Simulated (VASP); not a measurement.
## Ge: formation energy of Sn on the Ge site

Aim: the formation energy and local structure of Sn on the Ge site in Ge.

Calculated with VASP 6.6.1; PBEsol; plane waves and PAW (Ge), in the first sound run; inputs show where later runs differ.

Report form: the programs' logs are mostly left out.

## (1) The host crystal

The structure is cubic, space group Fd-3m (No. 227). Conventional cell: a = 5.660 Å, b = 5.660 Å, c = 5.660 Å, α = 90.00°, β = 90.00°, γ = 90.00°. Nearest to Ge lie 4 Ge at 2.45 Å.

As a file:

```
Ge
1.0
     0.00000    2.83000    2.83000
     2.83000    0.00000    2.83000
     2.83000    2.83000    0.00000
Ge
2
Direct
  0.00000 0.00000 0.00000
  0.25000 0.25000 0.25000
```

## (2) The host at zero pressure

First cell and atoms are relaxed at a raised cutoff, so that later runs start from this functional's own cell.

Contents of INCAR:

```
SYSTEM = Ge
PREC = Accurate
ENCUT = 350
EDIFF = 1E-06
NELM = 120
ISMEAR = 0
SIGMA = 0.05
LREAL = .FALSE.
ALGO = Normal
GGA = PS
NBANDS = 10
LORBIT = 11
LWAVE = .FALSE.
LCHARG = .FALSE.
KPAR = 8
LASPH = .TRUE.
IBRION = 2
NSW = 40
ISIF = 3
EDIFFG = -0.02
POTIM = 0.4
```

Contents of POSCAR:

```
Ge
1.0
    0.0000000000      2.8300000000      2.8300000000
    2.8300000000      0.0000000000      2.8300000000
    2.8300000000      2.8300000000      0.0000000000
Ge
2
Direct
    0.0000000000      0.0000000000      0.0000000000
    0.2500000000      0.2500000000      0.2500000000
```

Contents of KPOINTS:

```
Automatic mesh
0
Gamma
6 6 6
0 0 0
```

The projector-augmented-wave data sets are Ge (PBE family, release 64).

Run with:

```console
> mpirun -np 8 vasp_std
```

The job ended after 4 s (8 MPI ranks of AMD EPYC 7R43, shared host; peak memory 0.87 GiB).

The k-mesh is coarse for a metal. The PAW data sets were made with PBE, which is usual practice but a small mismatch for other functionals. The data set Ge keeps the semicore shell frozen, which is cheaper and a little less accurate. The run keeps the 48 symmetry operations of its start, so it cannot find a distortion of lower symmetry.

The steps of the relaxation:

```csv
step,energy less that of the first step (eV),largest force (eV/Å),pressure (GPa),volume (Å³)
1,0.0000,0.0000,1.53,45.33
2,-0.0052,0.0000,-0.10,46.47
```

```
conventional cell, symmetrised  before  after  change
                         a (Å)   5.660  5.707  +0.8 %
                         b (Å)   5.660  5.707  +0.8 %
                         c (Å)   5.660  5.707  +0.8 %
              volume (Å³/atom)   22.67  23.24  +2.5 %
```

Final coordinates:

```cif
data_structure
_symmetry_space_group_name_H-M 'P 1'
_symmetry_Int_Tables_number 1
_cell_length_a 4.0356
_cell_length_b 4.0356
_cell_length_c 4.0356
_cell_angle_alpha 60.000
_cell_angle_beta 60.000
_cell_angle_gamma 60.000
_cell_volume 46.47
loop_
_atom_site_label
_atom_site_type_symbol
_atom_site_fract_x
_atom_site_fract_y
_atom_site_fract_z
_atom_site_occupancy
Ge1 Ge 0.00000 0.00000 0.00000 1
Ge2 Ge 0.25000 0.25000 0.25000 1
```

Numbers from this step:

```
electronic cycles       : 15
electrons               : 8
free energy (TOTEN)     : -9.750 eV
energy at zero smearing : -9.749 eV
Fermi energy            : 3.435 eV
metallic                : yes
```

The run ended after 2 ionic steps, 0.005 eV below its first step, once forces and stress met EDIFFG = -0.02.

## (3) The perfect supercell

System of this step: Ge. The cell holds 64 atoms: 64 Ge. Its edges and angles: a = 11.414 Å, b = 11.414 Å, c = 11.414 Å, α = 90.0°, β = 90.0°, γ = 90.0°. It derives from Ge.

The same cell, mesh and cutoff without the defect give the energy to subtract and, in a gapped host, the band edges to count from, so that most errors cancel.

Contents of INCAR:

```
SYSTEM = Ge
PREC = Normal
ENCUT = 300
EDIFF = 1E-05
NELM = 120
ISMEAR = 1
SIGMA = 0.2
LREAL = Auto
ALGO = Fast
GGA = PS
NBANDS = 176
LORBIT = 11
LWAVE = .FALSE.
LCHARG = .FALSE.
KPAR = 4
NCORE = 2
LASPH = .TRUE.
```

Contents of POSCAR:

```
Ge
1.0
   11.4143209456      0.0000000000      0.0000000000
    0.0000000000     11.4143209456      0.0000000000
    0.0000000000      0.0000000000     11.4143209456
Ge
64
Direct
    0.5000000000      0.0000000000      0.0000000000
    0.7500000000      0.2500000000      0.0000000000
    0.7500000000      0.0000000000      0.2500000000
    0.0000000000      0.0000000000      0.0000000000
    0.2500000000      0.2500000000      0.0000000000
    0.5000000000      0.5000000000      0.0000000000
    0.7500000000      0.7500000000      0.0000000000
    0.2500000000      0.0000000000      0.2500000000
    0.5000000000      0.2500000000      0.2500000000
    0.7500000000      0.5000000000      0.2500000000
    0.5000000000      0.0000000000      0.5000000000
    0.7500000000      0.2500000000      0.5000000000
    0.7500000000      0.0000000000      0.7500000000
    0.0000000000      0.5000000000      0.0000000000
    0.2500000000      0.7500000000      0.0000000000
    0.0000000000      0.2500000000      0.2500000000
    0.2500000000      0.5000000000      0.2500000000
    0.5000000000      0.7500000000      0.2500000000
    0.0000000000      0.0000000000      0.5000000000
    0.2500000000      0.2500000000      0.5000000000
    0.5000000000      0.5000000000      0.5000000000
    0.7500000000      0.7500000000      0.5000000000
    0.2500000000      0.0000000000      0.7500000000
    0.5000000000      0.2500000000      0.7500000000
    0.7500000000      0.5000000000      0.7500000000
    0.0000000000      0.7500000000      0.2500000000
    0.0000000000      0.5000000000      0.5000000000
    0.2500000000      0.7500000000      0.5000000000
    0.0000000000      0.2500000000      0.7500000000
    0.2500000000      0.5000000000      0.7500000000
    0.5000000000      0.7500000000      0.7500000000
    0.0000000000      0.7500000000      0.7500000000
    0.6250000000      0.1250000000      0.1250000000
    0.8750000000      0.3750000000      0.1250000000
    0.8750000000      0.1250000000      0.3750000000
    0.1250000000      0.1250000000      0.1250000000
    0.3750000000      0.3750000000      0.1250000000
    0.6250000000      0.6250000000      0.1250000000
    0.8750000000      0.8750000000      0.1250000000
    0.3750000000      0.1250000000      0.3750000000
    0.6250000000      0.3750000000      0.3750000000
    0.8750000000      0.6250000000      0.3750000000
    0.6250000000      0.1250000000      0.6250000000
    0.8750000000      0.3750000000      0.6250000000
    0.8750000000      0.1250000000      0.8750000000
    0.1250000000      0.6250000000      0.1250000000
    0.3750000000      0.8750000000      0.1250000000
    0.1250000000      0.3750000000      0.3750000000
    0.3750000000      0.6250000000      0.3750000000
    0.6250000000      0.8750000000      0.3750000000
    0.1250000000      0.1250000000      0.6250000000
    0.3750000000      0.3750000000      0.6250000000
    0.6250000000      0.6250000000      0.6250000000
    0.8750000000      0.8750000000      0.6250000000
    0.3750000000      0.1250000000      0.8750000000
    0.6250000000      0.3750000000      0.8750000000
    0.8750000000      0.6250000000      0.8750000000
    0.1250000000      0.8750000000      0.3750000000
    0.1250000000      0.6250000000      0.6250000000
    0.3750000000      0.8750000000      0.6250000000
    0.1250000000      0.3750000000      0.8750000000
    0.3750000000      0.6250000000      0.8750000000
    0.6250000000      0.8750000000      0.8750000000
    0.1250000000      0.8750000000      0.8750000000
```

Contents of KPOINTS:

```
Automatic mesh
0
Monkhorst-Pack
2 2 2
0 0 0
```

Run with:

```console
> mpirun -np 8 vasp_std
```

It took 42 s on 8 MPI ranks; peak memory 1.9 GiB; 5.3 min of CPU time.

The gap is read on the k-mesh alone, so it is an upper bound where the band edges lie off the mesh. Methfessel-Paxton smearing is not meant for a cell with a gap.

Numbers from this step:

```
electronic cycles       : 13
electrons               : 256
free energy (TOTEN)     : -313.0429 eV
energy at zero smearing : -313.0588 eV
Fermi energy            : 3.276 eV
metallic                : no
gap on the k-mesh       : 0.5057 eV
```

No direct gap is given, since this cell folds other wave vectors onto the zone centre.

The host is treated as a metal, as its relaxation found a gap under 0.3 eV or none, and only the neutral defect is run.

## (4) Reference Sn

This step: PBEsol; plane waves and PAW (Sn) (VASP 6.6.1).

System of this step: Sn. The structure is tetragonal, space group I4_1/amd (No. 141). Conventional cell: a = 5.820 Å, b = 5.820 Å, c = 3.178 Å, α = 90.00°, β = 90.00°, γ = 90.00°. Nearest to Sn lie 6 Sn at 3.02 to 3.18 Å.

The reference for Sn is its crystal, relaxed at the cutoff of the large cell.

Contents of INCAR:

```
SYSTEM = Sn
PREC = Normal
ENCUT = 300
EDIFF = 1E-05
NELM = 120
ISMEAR = 1
SIGMA = 0.1
LREAL = Auto
ALGO = Fast
GGA = PS
NBANDS = 10
LORBIT = 11
LWAVE = .FALSE.
LCHARG = .FALSE.
KPAR = 8
LASPH = .TRUE.
IBRION = 2
NSW = 25
ISIF = 3
EDIFFG = -0.02
POTIM = 0.4
```

Contents of POSCAR:

```
Sn
1.0
   -2.9100000000      2.9100000000      1.5888600000
    2.9100000000     -2.9100000000      1.5888600000
    2.9100000000      2.9100000000     -1.5888600000
Sn
2
Direct
    0.0000000000      0.0000000000      0.0000000000
    0.2500000000      0.7500000000      0.5000000000
```

Contents of KPOINTS:

```
Automatic mesh
0
Gamma
10 10 10
0 0 0
```

The projector-augmented-wave data sets are Sn (PBE family, release 64).

Run with:

```console
> mpirun -np 8 vasp_std
```

Elapsed: 11 s, on 8 MPI ranks; peak memory 0.84 GiB.

The data set Sn keeps the semicore shell frozen, which is cheaper and a little less accurate. The run keeps the 16 symmetry operations of its start, so it cannot find a distortion of lower symmetry.

The steps of the relaxation:

| step | energy less that of the first step (eV) | largest force (eV/Å) | pressure (GPa) | volume (Å³) |
| --- | --- | --- | --- | --- |
| 1 | 0.0000 | 0.0000 | 0.06 | 53.82 |
| 2 | -0.0011 | 0.0000 | -0.06 | 53.88 |
| 3 | -0.0029 | 0.0000 | -0.08 | 54.07 |
| 4 | -0.0029 | 0.0000 | -0.05 | 54.02 |
| 5 | -0.0030 | 0.0000 | -0.06 | 54.04 |

```csv
"conventional cell, symmetrised",before,after,change
a (Å),5.820,5.870,+0.9 %
b (Å),5.820,5.870,+0.9 %
c (Å),3.178,3.137,-1.3 %
volume (Å³/atom),26.91,27.02,+0.4 %
```

Final coordinates:

```xyz
2
Lattice="-2.9348 2.9348 1.5685 2.9348 -2.9348 1.5685 2.9348 2.9348 -1.5685" Properties=species:S:1:pos:R:3 pbc="T T T"
Sn    0.0000    0.0000    0.0000
Sn    2.9348    0.0000    0.7842
```

This step gave:

```yaml
electronic_cycles: 25
electrons: 8
free_energy_toten: -8.490 eV
energy_at_zero_smearing: -8.490 eV
fermi_energy: 5.192 eV
metallic: yes
```

The run ended after 5 ionic steps, 0.003 eV below its first step, once forces and stress met EDIFFG = -0.02.

Energy at zero smearing: -8.48996 eV.

## (5) The defect cell

This step: PBEsol; plane waves and PAW (Sn, Ge) (VASP 6.6.1).

System of this step: SnGe63. The cell holds 64 atoms: 1 Sn and 63 Ge. Cell: a = 11.414 Å, b = 11.414 Å, c = 11.414 Å, α = 90.0°, β = 90.0°, γ = 90.0°. It derives from Ge. Nearest the centre at fractional (0.500, 0.000, 0.000): Sn1 at 0.00 Å, Ge63 at 2.47 Å, Ge47 at 2.47 Å, Ge33 at 2.47 Å, Ge55 at 2.47 Å, Ge31 at 4.04 Å, Ge18 at 4.04 Å, Ge15 at 4.04 Å.

The host is treated as a metal, since its gap is under 0.3 eV or closed. The run keeps 24 symmetry operations, which cuts the number of k-points but bars distortions that break them. The atoms relax at the host's fixed cell.

Contents of INCAR:

```
SYSTEM = SnGe63
PREC = Normal
ENCUT = 300
EDIFF = 1E-05
NELM = 120
ISMEAR = 1
SIGMA = 0.2
LREAL = Auto
ALGO = Fast
GGA = PS
NBANDS = 176
LORBIT = 11
LWAVE = .FALSE.
LCHARG = .TRUE.
KPAR = 4
NCORE = 2
LASPH = .TRUE.
IBRION = 2
NSW = 50
ISIF = 2
EDIFFG = -0.03
POTIM = 0.4
MAXMIX = 40
ISYM = 2
```

Contents of POSCAR:

```
SnGe63
1.0
   11.4143209456      0.0000000000      0.0000000000
    0.0000000000     11.4143209456      0.0000000000
    0.0000000000      0.0000000000     11.4143209456
Sn Ge
1 63
Direct
    0.5000000000      0.0000000000      0.0000000000
    0.7500000000      0.2500000000      0.0000000000
    0.7500000000      0.0000000000      0.2500000000
    0.0000000000      0.0000000000      0.0000000000
    0.2500000000      0.2500000000      0.0000000000
    0.5000000000      0.5000000000      0.0000000000
    0.7500000000      0.7500000000      0.0000000000
    0.2500000000      0.0000000000      0.2500000000
    0.5000000000      0.2500000000      0.2500000000
    0.7500000000      0.5000000000      0.2500000000
    0.5000000000      0.0000000000      0.5000000000
    0.7500000000      0.2500000000      0.5000000000
    0.7500000000      0.0000000000      0.7500000000
    0.0000000000      0.5000000000      0.0000000000
    0.2500000000      0.7500000000      0.0000000000
    0.0000000000      0.2500000000      0.2500000000
    0.2500000000      0.5000000000      0.2500000000
    0.5000000000      0.7500000000      0.2500000000
    0.0000000000      0.0000000000      0.5000000000
    0.2500000000      0.2500000000      0.5000000000
    0.5000000000      0.5000000000      0.5000000000
    0.7500000000      0.7500000000      0.5000000000
    0.2500000000      0.0000000000      0.7500000000
    0.5000000000      0.2500000000      0.7500000000
    0.7500000000      0.5000000000      0.7500000000
    0.0000000000      0.7500000000      0.2500000000
    0.0000000000      0.5000000000      0.5000000000
    0.2500000000      0.7500000000      0.5000000000
    0.0000000000      0.2500000000      0.7500000000
    0.2500000000      0.5000000000      0.7500000000
    0.5000000000      0.7500000000      0.7500000000
    0.0000000000      0.7500000000      0.7500000000
    0.6250000000      0.1250000000      0.1250000000
    0.8750000000      0.3750000000      0.1250000000
    0.8750000000      0.1250000000      0.3750000000
    0.1250000000      0.1250000000      0.1250000000
    0.3750000000      0.3750000000      0.1250000000
    0.6250000000      0.6250000000      0.1250000000
    0.8750000000      0.8750000000      0.1250000000
    0.3750000000      0.1250000000      0.3750000000
    0.6250000000      0.3750000000      0.3750000000
    0.8750000000      0.6250000000      0.3750000000
    0.6250000000      0.1250000000      0.6250000000
    0.8750000000      0.3750000000      0.6250000000
    0.8750000000      0.1250000000      0.8750000000
    0.1250000000      0.6250000000      0.1250000000
    0.3750000000      0.8750000000      0.1250000000
    0.1250000000      0.3750000000      0.3750000000
    0.3750000000      0.6250000000      0.3750000000
    0.6250000000      0.8750000000      0.3750000000
    0.1250000000      0.1250000000      0.6250000000
    0.3750000000      0.3750000000      0.6250000000
    0.6250000000      0.6250000000      0.6250000000
    0.8750000000      0.8750000000      0.6250000000
    0.3750000000      0.1250000000      0.8750000000
    0.6250000000      0.3750000000      0.8750000000
    0.8750000000      0.6250000000      0.8750000000
    0.1250000000      0.8750000000      0.3750000000
    0.1250000000      0.6250000000      0.6250000000
    0.3750000000      0.8750000000      0.6250000000
    0.1250000000      0.3750000000      0.8750000000
    0.3750000000      0.6250000000      0.8750000000
    0.6250000000      0.8750000000      0.8750000000
    0.1250000000      0.8750000000      0.8750000000
```

Contents of KPOINTS:

```
Automatic mesh
0
Monkhorst-Pack
2 2 2
0 0 0
```

Potentials, in the order of the species: Sn and Ge (PBE family, release 64).

Run with:

```console
> mpirun -np 8 vasp_std
```

Elapsed: 4.2 min, on 8 MPI ranks; peak memory 2.2 GiB; 32 min of CPU time.

The data sets Sn and Ge keep the semicore shell frozen, which is cheaper and a little less accurate. The run keeps the 24 symmetry operations of its start, so it cannot find a distortion of lower symmetry.

Step by step:

```csv
step,energy less that of the first step (eV),largest force (eV/Å)
1,0.0000,1.5240
2,-0.2567,0.6463
3,-0.3215,0.2293
4,-0.3217,0.2353
5,-0.3482,0.1278
6,-0.3591,0.1010
7,-0.3668,0.0422
8,-0.3675,0.0337
9,-0.3675,0.0312
10,-0.3692,0.0170
```

The atoms that moved most (Å):

```
atom      dx      dy      dz  length
Ge55  -0.072   0.072  -0.072   0.125
Ge47  -0.072  -0.072   0.072   0.125
Ge33   0.072   0.072   0.072   0.125
Ge63   0.072  -0.072  -0.072   0.125
 Ge7   0.022  -0.022   0.001   0.031
Ge13   0.022   0.001  -0.022   0.031
Ge31  -0.001  -0.022  -0.022   0.031
Ge15  -0.022  -0.022  -0.001   0.031
```

This step gave:

* electronic cycles: 73
* electrons: 256
* free energy (TOTEN): -312.1354 eV
* energy at zero smearing: -312.1514 eV
* Fermi energy: 3.342 eV
* metallic: no
* gap on the k-mesh: 0.5052 eV
* least direct gap on the k-mesh: 0.5052 eV

Valence density in the ac plane at fractional y = 0.000, through the centre, with atoms of Sn and Ge within 0.45 Å of it. It is the smooth field of the valence electrons, not physical close to the nuclei.

Values in e/Å³, 13 rows by 16 columns, each cell a mean:
```
0.28 0.28 0.10 0.04 0.03 0.07 0.18 0.20 0.14 0.23 0.10 0.04 0.03 0.07 0.20 0.32
0.14 0.14 0.14 0.15 0.15 0.13 0.13 0.14 0.14 0.13 0.13 0.14 0.15 0.14 0.13 0.14
0.03 0.06 0.21 0.31 0.27 0.27 0.10 0.04 0.03 0.06 0.19 0.32 0.27 0.29 0.10 0.04
0.03 0.06 0.22 0.29 0.20 0.29 0.10 0.03 0.03 0.06 0.20 0.30 0.19 0.30 0.10 0.03
0.11 0.12 0.16 0.21 0.21 0.17 0.13 0.11 0.10 0.12 0.15 0.20 0.22 0.18 0.13 0.11
0.31 0.26 0.11 0.05 0.04 0.08 0.19 0.32 0.31 0.26 0.11 0.05 0.04 0.08 0.19 0.32
0.13 0.30 0.10 0.03 0.02 0.06 0.21 0.26 0.13 0.31 0.10 0.03 0.02 0.06 0.22 0.27
0.28 0.21 0.12 0.08 0.07 0.10 0.16 0.26 0.28 0.21 0.12 0.08 0.07 0.10 0.17 0.26
0.06 0.09 0.18 0.29 0.30 0.22 0.11 0.07 0.06 0.09 0.17 0.28 0.30 0.24 0.12 0.07
0.02 0.06 0.22 0.24 0.12 0.30 0.10 0.03 0.02 0.05 0.21 0.27 0.11 0.31 0.10 0.03
0.05 0.08 0.18 0.31 0.31 0.23 0.10 0.05 0.05 0.08 0.17 0.30 0.31 0.25 0.11 0.06
0.23 0.18 0.12 0.09 0.09 0.10 0.15 0.19 0.20 0.17 0.12 0.09 0.09 0.11 0.15 0.22
0.17 0.30 0.10 0.03 0.02 0.06 0.19 0.13 0.03 0.22 0.10 0.03 0.02 0.06 0.21 0.29
```
Columns run along a (11.4 Å), rows up along c (11.4 Å). Atoms in or near the plane, at fractional coordinates: Sn at (0.50, 0.00), Ge at (0.75, 0.25), Ge at (0.00, 0.00), Ge at (0.25, 0.25), Ge at (0.50, 0.50), Ge at (0.75, 0.75), Ge at (0.00, 0.50), Ge at (0.25, 0.75).

The run ended after 10 ionic steps, 0.369 eV below its first step, once the forces on the free atoms met EDIFFG = -0.03.

The 4 first neighbours (Ge) lie 2.47 Å from the site in the perfect crystal and 2.60 Å on average after the relaxation (+5.0 %).

## (6) Putting the energies together

This step: point defect, PBEsol; plane waves and PAW (VASP 6.6.1).

No new run; the numbers come from the runs before.

This step gave:

- formation energy of the neutral defect: 0.2608 eV

Formation energy:

```csv
formation energy (eV),largest move (Å)
0.2608,0.1246
```

E_f is E(defect cell) less E(perfect cell), corrected for the atoms exchanged with their references.

References, in eV an atom: Sn -4.245 (crystal I4_1/amd) and Ge -4.892 (the host). They were run at the supercell's cutoff and functional, without U, and count both elements from their own phases.

## (7) Summary of results

| Quantity | Value |
| --- | --- |
| formation energy at charge 0 | 0.261 eV |

**Reading.** Sn on the Ge site costs 0.26 eV, with every exchanged atom at the energy of its element. The 4 first neighbours (Ge) lie 2.47 Å from the site in the perfect crystal and 2.60 Å on average after the relaxation (+5.0 %). With metallic smearing the value can move by tenths of an eV with the k mesh. The supercell of 64 atoms is small, so interactions between images remain.

[Lines on the potential files, build, host, timing and source positions are cut from VASP's logs without a mark.]

[Logs are printed without paths, hosts, clocks, repeated set-up lines and the standing remarks that a program may print on its own settings, such as how far it seeks lower states.]

[Hosts, paths, dates, database ids (printed as entryN), source tags and the programs' standing remarks are cut or masked in the printed files.]

[Runs that stopped without an error message from VASP are left out.]

[In band tables of VASP the shares of atoms and orbitals are scaled to a sum of 1 inside the atoms' spheres.]
